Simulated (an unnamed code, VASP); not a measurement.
# CeO2 in two plane-wave programs

Wanted: the spread between two codes on one cell, functional and k mesh. The start cell is built, not measured: As first built, before any earlier steps moved the atoms: it takes the HfO2 structure with some of its atoms replaced by other elements, volume scaled by an estimate. The cell comes out of the VASP series on this material, whose earlier steps may have relaxed, scaled or displaced it; both programs get it as it stands.

Method: plane waves, with VASP 6.6.1 beside it; band structure at PBE, band structure at LDA and band structure at r2SCAN, in the unnamed code.

In doubt: the elements are of a kind flagged for part-filled d or f shells, though by formal charges that shell is empty here, so the flag may not apply; the elements are of a kind flagged for part-filled d or f shells, though by formal charges that shell is empty here, so the flag may not apply.

### Step 1. The starting structure

The structure is cubic, space group Fm-3m (No. 225). Conventional cell: a = 5.468 Å, b = 5.468 Å, c = 5.468 Å, α = 90.00°, β = 90.00°, γ = 90.00°. Nearest to Ce lie 8 O at 2.37 Å. O has 4 Ce at 2.37 Å nearest. As first built, before any earlier steps moved the atoms: sites of the HfO2 structure (space group 225) filled with other elements, volume scaled by an estimate. Farther neighbours and most contacts between anions are not listed.

Structure file:

```cif
data_structure
_symmetry_space_group_name_H-M 'P 1'
_symmetry_Int_Tables_number 1
_cell_length_a 3.8663
_cell_length_b 3.8663
_cell_length_c 3.8663
_cell_angle_alpha 60.000
_cell_angle_beta 60.000
_cell_angle_gamma 60.000
_cell_volume 40.87
loop_
_atom_site_label
_atom_site_type_symbol
_atom_site_fract_x
_atom_site_fract_y
_atom_site_fract_z
_atom_site_occupancy
Ce1 Ce 0.00000 0.00000 0.00000 1
O2 O 0.25000 0.25000 0.25000 1
O3 O 0.75000 0.75000 0.75000 1
```

### Step 2. The unnamed code: band structure, PBE

The unnamed code runs on its default PAW (the set named soft_2) files.

The same path points are solved in both programs, so levels can be compared one by one.

input.yaml reads:

```yaml
crystal:
  lattice:
    - [0.0, 2.7339160838, 2.7339160838]
    - [2.7339160838, 0.0, 2.7339160838]
    - [2.7339160838, 2.7339160838, 0.0]
  atoms:
    - { symbol: Ce, position: [0.0, 0.0, 0.0], spin: 1.0 }
    - { symbol: O, position: [0.25, 0.25, 0.25] }
    - { symbol: O, position: [0.75, 0.75, 0.75] }
hamiltonian:
  xc: pbe
  pseudopotentials: { kind: paw }
magnetization:
  spin_polarized: true
kpoints:
  mp_grid: { grid: [4, 4, 4] }
  band_path:
    path:
      - [0.0, 0.0, 0.0]
      - [0.16667, 0.0, 0.16667]
      - [0.33333, 0.0, 0.33333]
      - [0.5, 0.0, 0.5]
      - [0.5, 0.08333, 0.58333]
      - [0.5, 0.18333, 0.68333]
      - [0.5, 0.25, 0.75]
      - [0.45, 0.3, 0.75]
      - [0.40833, 0.34167, 0.75]
      - [0.35, 0.35, 0.7]
      - [0.225, 0.225, 0.45]
      - [0.075, 0.075, 0.15]
      - [0.03333, 0.03333, 0.03333]
      - [0.23333, 0.23333, 0.23333]
      - [0.4, 0.4, 0.4]
      - [0.51667, 0.46667, 0.51667]
      - [0.55833, 0.38333, 0.55833]
      - [0.60833, 0.28333, 0.60833]
      - [0.60833, 0.25, 0.64167]
      - [0.55833, 0.25, 0.69167]
      - [0.51667, 0.25, 0.73333]
      - [0.5, 0.3, 0.7]
      - [0.5, 0.38333, 0.61667]
      - [0.5, 0.48333, 0.51667]
      - [0.475, 0.475, 0.55]
      - [0.425, 0.425, 0.65]
      - [0.38333, 0.38333, 0.73333]
      - [0.59167, 0.18333, 0.59167]
      - [0.55, 0.1, 0.55]
      - [0.5, 0.0, 0.5]
    npoints: 1
scf:
  occupations: { method: gaussian, width: 0.02 }
  n_extra_bands: 9
output:
  forces: true
  stress: true
  eigenvalues: true
  write_density: true
  write_potential: true
  elf: true
  volumetric_format: npy
```

Launch:

```bash
dft run input.yaml --threads 2 --pin off --max-ram 4608MiB --backend cpu --events-out ev --progress --plain --runs-dir out
```

Numbers of over 12 decimals in the logs are rounded to 6 here.

The log of the run:

```text
scf.n_extra_bands = 9 over 12 filled bands (N_el = 24.0): the run solves 21 bands
Engine: dft, aarch64-unknown-linux-gnu
Pseudopotentials: kind: paw
Pseudopotential: Ce, paw, valence charge 12, recommended cutoff 420 eV (normal), Ce.paw
Pseudopotential: O, paw, valence charge 6, recommended cutoff 420 eV (normal), O.paw
Functional definition: PBE
  parameter kappa = 0.804
  parameter beta = 0.066725
  exchange = pbe_x(kappa = kappa, mu = beta*pi^2/3)
  correlation = pbe_c(beta = beta)
Crystal: 3 atoms, lattice volume = 40.868 Å³
Basis set: ecut = 420 eV, 821 PW (Γ), exchange–correlation on 54×54×54 points (8 copies of the dense FFT grid, shifted against one another)
Bands: 21, of which v1, the nominal top of the filled ones, is band 12 counted from 1 (11 counted from 0)
Symmetry: 48 space group operations
Space group: Fm-3m (ITA 225), of the structure as read, at distance tolerance 3.4e-5 Å
Magnetic group: BNS 225.116 (UNI 1618), of the structure as read, at distance tolerance 3.4e-5 Å
k-points: 8 of 64
Non-local potential: Ce, projectors of the file, l = 0: 3, l = 1: 2, l = 2: 2, l = 3: 3
Non-local potential: O, projectors of the file, l = 0: 2, l = 1: 2, l = 2: 1
PAW form: soft (Blöchl's): semilocal exchange-correlation on the pseudo side does not see the compensation charge
PAW one-centre angular grid: Ce, 590 points (default); XC on 64 Gauss nodes
PAW one-centre angular grid: O, 110 points (default); XC on 64 Gauss nodes
Initial density: superposition of atomic densities (chi_scale 0.1, normalization cell, long waves kept (reshape's long-wave potential 0.00 eV rms))
Starting moments: Σ|m| = 1 μB on 1 of 3 sites
Initial wavefunctions: pseudopotential atomic-orbital guess
Functional: x = pbe(κ = 0.804, μ = 0.219515), c = pbe(β = 0.066725)
SCF iter   1: F=—  HF=-7717.231308 eV  |F-HF|=—  |Δ(HF+E_count)|=         —  Δρ=9.95e-2 (↑9.95e-2 ↓8.61e-2)  dr2=5.20e0  dr2_m=5.47e-1  M=0.000 μB ∫|m|=0.048 μB  β_m=0.30  ethr=3.10e-3  ⟨swp⟩=5.9  Hψ=1467  notcnv=0
Mixer restart at iter 1: flushing history
preconditioner: auto → none  [insulator: Δε(μ)=2.754 eV  Ē_g=11.925 eV  σ=0.020 eV  W_gap=1.00  n_scr=14 (ndim 8)  ℏωp=27.2 eV  f_vac=0.002  D(μ)=0.00/eV (n_scr^D=0)  ε∞_Penn≈6.2]
SCF iter   2: F=—  HF=-7716.206651 eV  |F-HF|=—  |Δ(HF+E_count)|=    1.02e0  Δρ=5.96e-2 (↑5.78e-2 ↓5.96e-2)  dr2=1.21e0  dr2_m=2.69e-1  M=0.000 μB ∫|m|=0.047 μB  β_m=0.42  ethr=3.10e-3  ⟨swp⟩=4.2  Hψ=980  notcnv=0  defer=30
SCF iter   3: F=—  HF=-7715.866305 eV  |F-HF|=—  |Δ(HF+E_count)|=   3.40e-1  Δρ=2.56e-2 (↑2.32e-2 ↓2.56e-2)  dr2=3.27e-1  dr2_m=5.09e-2  M=0.000 μB ∫|m|=0.029 μB  β_m=0.44  ethr=3.10e-3  ⟨swp⟩=3.0  Hψ=719  notcnv=0  defer=30
SCF iter   4: F=—  HF=-7715.815525 eV  |F-HF|=—  |Δ(HF+E_count)|=   5.08e-2  Δρ=8.02e-3 (↑3.67e-3 ↓8.02e-3)  dr2=2.03e-2  dr2_m=3.96e-3  M=0.000 μB ∫|m|=0.017 μB  β_m=0.55  ethr=1.36e-3  ⟨swp⟩=3.8  Hψ=716  notcnv=0  defer=32
SCF iter   5: F=—  HF=-7715.823426 eV  |F-HF|=—  |Δ(HF+E_count)|=   7.90e-3  Δρ=1.17e-3 (↑8.04e-4 ↓1.17e-3)  dr2=3.38e-4  dr2_m=1.24e-4  M=0.000 μB ∫|m|=0.008 μB  β_m=0.69  ethr=8.45e-5  ⟨swp⟩=3.0  Hψ=785  notcnv=0  defer=32
SCF iter   6: F=—  HF=-7715.824407 eV  |F-HF|=—  |Δ(HF+E_count)|=   9.81e-4  Δρ=5.04e-4 (↑2.89e-4 ↓5.04e-4)  dr2=2.18e-4  dr2_m=8.52e-6  M=0.000 μB ∫|m|=0.003 μB  β_m=0.84  ethr=1.41e-6  ⟨swp⟩=2.0  Hψ=640  notcnv=0  defer=32
SCF iter   7: F=—  HF=-7715.824707 eV  |F-HF|=—  |Δ(HF+E_count)|=   3.00e-4  Δρ=1.81e-4 (↑8.56e-5 ↓1.81e-4)  dr2=2.77e-5  dr2_m=1.10e-6  M=0.000 μB ∫|m|=0.002 μB  β_m=0.92  ethr=9.10e-7  ⟨swp⟩=2.0  Hψ=640  notcnv=0  defer=32
SCF iter   8: F=—  HF=-7715.825888 eV  |F-HF|=—  |Δ(HF+E_count)|=   1.18e-3  Δρ=3.96e-5 (↑2.94e-5 ↓3.96e-5)  dr2=2.11e-6  dr2_m=3.05e-8  M=0.000 μB ∫|m|=0.000 μB  β_m=0.96  ethr=1.15e-7  ⟨swp⟩=2.0  Hψ=640  notcnv=0  defer=32
SCF iter   9: F=—  HF=-7715.825891 eV  |F-HF|=—  |Δ(HF+E_count)|=   3.26e-6  Δρ=2.60e-6 (↑2.60e-6 ↓2.60e-6)  dr2=3.25e-10  dr2_m=2.22e-9  M=0.000 μB ∫|m|=0.000 μB  β_m=0.95  ethr=8.79e-9  ⟨swp⟩=2.0  Hψ=528  notcnv=0  defer=32
SCF iter  10: F=—  HF=-7715.825891 eV  |F-HF|=—  |Δ(HF+E_count)|=   2.24e-9  Δρ=2.18e-6 (↑2.18e-6 ↓1.41e-6)  dr2=6.15e-9  dr2_m=8.42e-11  M=0.000 μB ∫|m|=0.000 μB  β_m=0.95  ethr=1.35e-12  ⟨swp⟩=3.1  Hψ=656  notcnv=0  defer=32
SCF iter  11: F=-7715.825891 eV  HF=-7715.825891 eV  |F-HF|=7.91e-11  |Δ(HF+E_count)|=   6.72e-9  Δρ=2.56e-7 (↑1.89e-7 ↓2.56e-7)  dr2=8.29e-11  dr2_m=3.94e-12  M=0.000 μB ∫|m|=0.000 μB  ethr=1.35e-12  ⟨swp⟩=9.9  Hψ=2269  notcnv=0
SCF 1 converged in 11 iterations: F = -7715.825891 eV  dr2 = 8.29e-11
  greatest PAW one-centre occupation: 0.988 electrons in one spin orbital (limit 2), on the Ce atom at site 0 (counted from 0), in its partial waves of l = 0
WARN: the starting moments were not kept: the SCF closed with an absolute magnetisation of 2.6e-6 μB, where they sum to 1 μB in size (1 site). That is at most 0.1 of that sum. Measured as dr2_m measures the in/out step, that magnetisation stands 2.4e-12 eV from none, at or under the dr2_threshold of 1.0e-7 eV: it is no larger than a step whose dr2_m would equal this threshold. The system may hold no moment; this SCF  [...]
NSCF: frozen V_eff on 30 k-points
SCF converged after 11 iterations
Magnetization: 0.0000 μB (12.0000 up, 12.0000 down)
Absolute magnetization: 0.0000 μB (∫|ρ↑−ρ↓|, with the PAW one-centre terms)
Spin contamination: 0.0000 ħ² per cell (⟨S²⟩ above its minimum at these occupations)
Per-site moments (μB) at R_I (Å): [(-7.264771933483446e-7, 0.976652), (6.485936819173247e-7, 0.976652), (6.485936818241711e-7, 0.976652)]
Free energy (F): -7715.825891 eV
Harris-Foulkes:  -7715.825891 eV  (|F-HF|=7.91e-11)
Internal energy: -7715.825891 eV  (E = F + TS)
E sigma→0 (E₀):  -7715.825891 eV
Fermi energy:    11.643545 eV
--- Per-component energies (eV) ---
  E_band       = 19.787552
  E_kinetic    = 737.375800
  E_local      = -942.686996  (includes V_loc(G=0)·N_el)
  E_nonlocal   = 32.079465
  E_hartree    = 334.037108
  E_xc         = -379.197441
  E_vxc        = -446.701236  (∫ρ·V_xc dr)
  E_paw        = -5785.981744  (= ΣΔE_a)
  E_vpaw       = -28.358524  (= ΣTr[D̂ρ^β])
  E_aug_tail   = 0.004811  (compensation charges beyond the density's cutoff)
  E_ewald      = -1711.456894
  E_smearing   = -0.000000  (= −TS)
  E_closure    = 0.000000  (closes the sum)
  Σ components = -7715.825891   (vs F -7715.825891, Δ=0.00e0)
--- Forces (eV/Å), atoms counted from 1 ---
  atom   1  Ce    -0.00000000     0.00000000    -0.00000000
  atom   2  O      0.00000000     0.00000000    -0.00000000
  atom   3  O     -0.00000000     0.00000000     0.00000000
  max |Σ_I F_I| component: 3.70e-17 eV/Å
--- Stress (GPa, compression-positive) ---
       -0.340863       0.000000       0.000000
        0.000000      -0.340863       0.000000
       -0.000000      -0.000000      -0.340863
  P = ⅓ Tr σ = -0.3409 GPa (-3.409 kbar)
--- Band table (eV; the first three rows and the last of 16) ---
  k-point 0 ↑: bands = [... 8 lower, 6.9959, 10.1322, 10.1322, 10.1322, 12.8936, 12.8936, 12.8936, 13.1200, ... 5 higher]
  k-point 1 ↑: bands = [... 8 lower, 8.2434, 9.7376, 9.9667, 9.9667, 12.8332, 12.8332, 12.8980, 13.0592, ... 5 higher]
  k-point 2 ↑: bands = [... 8 lower, 9.4496, 9.5208, 9.9236, 9.9236, 12.5901, 12.7607, 12.7607, 12.9024, ... 5 higher]
  k-point 7 ↓: bands = [... 8 lower, 9.6642, 9.6642, 10.0209, 10.0812, 12.6570, 12.7654, 12.7654, 12.9981, ... 5 higher]
```

Wall time 2 s (2 threads of Arm Neoverse V1, shared host); peak memory 0.33 GiB; 3.6 s of CPU time.

[end of part 1 of 3]

[Lines on the potential files, build, host, timing and source positions are cut from VASP's logs without a mark.]

[Logs are printed without paths, hosts, clocks, repeated set-up lines and the standing remarks that a program may print on its own settings, such as how far it seeks lower states.]

[Hosts, paths, dates, database ids (printed as entryN), source tags and the programs' standing remarks are cut or masked in the printed files.]
